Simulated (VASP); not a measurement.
Level of theory: rev-vdW-DF2, VASP's PBE PAW potentials (set 64) (plane waves; VASP).

A VASP calculation is set up with these files.

File POSCAR:
```
Rb
1
   -2.7825350389     2.7825350389     2.7825350389
    2.7825350389    -2.7825350389     2.7825350389
    2.7825350389     2.7825350389    -2.7825350389
Rb
1
Direct
  0.0000000000   0.0000000000   0.0000000000
```

KPOINTS:
```
k-points along high-symmetry lines
15
Line-mode
Reciprocal
  0.000000   0.000000   0.000000 ! GAMMA
  0.500000  -0.500000   0.500000 ! H

  0.500000  -0.500000   0.500000 ! H
  0.000000  -0.000000   0.500000 ! N

  0.000000  -0.000000   0.500000 ! N
  0.000000   0.000000   0.000000 ! GAMMA

  0.000000   0.000000   0.000000 ! GAMMA
  0.250000   0.250000   0.250000 ! P

  0.250000   0.250000   0.250000 ! P
  0.500000  -0.500000   0.500000 ! H

  0.250000   0.250000   0.250000 ! P
  0.000000  -0.000000   0.500000 ! N
```

**INCAR**
```
GGA = MK
LASPH = .TRUE.   # aspherical one-centre terms
PREC = Accurate
AGGAC = 0.0
ZAB_VDW = -1.8867
ICHARG = 11   # fixed density
SYSTEM = Rb
LORBIT = 11
EDIFF = 1E-7
LUSE_VDW = .TRUE.
PARAM1 = 0.1234568
PARAM2 = 0.7114
SIGMA = 0.05
ISMEAR = 0   # Gaussian
ALGO = Normal   # blocked Davidson
NELM = 100
LREAL = .FALSE.   # projection in real space or not
LCHARG = .FALSE.
LWAVE = .FALSE.
LMAXMIX = 4   # l cut-off of mixed one-centre charges
ENCUT = 520
```

POTCAR, in this order: Rb_sv (PBE.64 set). Program: vasp_std. Read from the step before: CHGCAR.

The run wrote:

**OSZICAR**
```
       N       E                     dE             d eps       ncg     rms          rms(c)
DAV:   1     0.464739055732E+02    0.46474E+02   -0.34575E+03  1440   0.826E+02
DAV:   2     0.326990351280E+01   -0.43204E+02   -0.42302E+02  1544   0.141E+02
DAV:   3     0.887008543540E+00   -0.23829E+01   -0.23799E+01  2016   0.383E+01
DAV:   4     0.814468643359E+00   -0.72540E-01   -0.72385E-01  2280   0.529E+00
DAV:   5     0.813674826683E+00   -0.79382E-03   -0.79299E-03  2080   0.394E-01
DAV:   6     0.813668622539E+00   -0.62041E-05   -0.62042E-05  2320   0.274E-02
DAV:   7     0.813668601811E+00   -0.20728E-07   -0.20669E-07  2152   0.153E-03
   1 F= 0.81366860E+00 E0= 0.81411166E+00  d E =-.886110E-03
```

File OUTCAR:
```
 val. band max:        0.4240539566   @ k =   0.1071  -0.1071   0.5000

 cond. band min:       0.4706307839   @ k =   0.1964   0.1964   0.1964



 k-point     1 :       0.0000    0.0000    0.0000
  band No.  band energies     occupation
      1     -28.8080      2.00000
      2     -12.8376      2.00000
      3     -12.8376      2.00000
      4     -12.8376      2.00000
      5      -1.9847      2.00000
      6       3.7438      0.00000
      7       3.7438      0.00000
      8       3.7438      0.00000

 k-point     2 :       0.0357   -0.0357    0.0357
  band No.  band energies     occupation
      1     -28.8079      2.00000
      2     -12.8396      2.00000
      3     -12.8386      2.00000
      4     -12.8386      2.00000
      5      -1.9527      2.00000
      6       3.7089      0.00000
      7       3.7089      0.00000
      8       3.7633      0.00000

 k-point     3 :       0.0714   -0.0714    0.0714
  band No.  band energies     occupation
      1     -28.8075      2.00000
      2     -12.8455      2.00000
      3     -12.8415      2.00000
      4     -12.8415      2.00000
      5      -1.8574      2.00000
      6       3.6171      0.00000
      7       3.6171      0.00000
      8       3.8221      0.00000

 k-point     4 :       0.1071   -0.1071    0.1071
  band No.  band energies     occupation
      1     -28.8068      2.00000
      2     -12.8544      2.00000
      3     -12.8462      2.00000
      4     -12.8462      2.00000
      5      -1.7010      2.00000
      6       3.4966      0.00000
      7       3.4966      0.00000
      8       3.8822      0.00000

 k-point     5 :       0.1429   -0.1429    0.1429
  band No.  band energies     occupation
      1     -28.8060      2.00000
      2     -12.8654      2.00000
      3     -12.8525      2.00000
      4     -12.8525      2.00000
      5      -1.4870      2.00000
      6       3.3747      0.00000
      7       3.3747      0.00000
      8       3.4769      0.00000
...
```

The density is held fixed in this step, so its total energy and stress have no physical meaning.

The crystal is Rb in the bcc structure. It was relaxed first. Rb is a metal: the band edges printed in OUTCAR are only the highest filled and lowest empty levels among the sampled points of the path, and the space between them is no band gap.
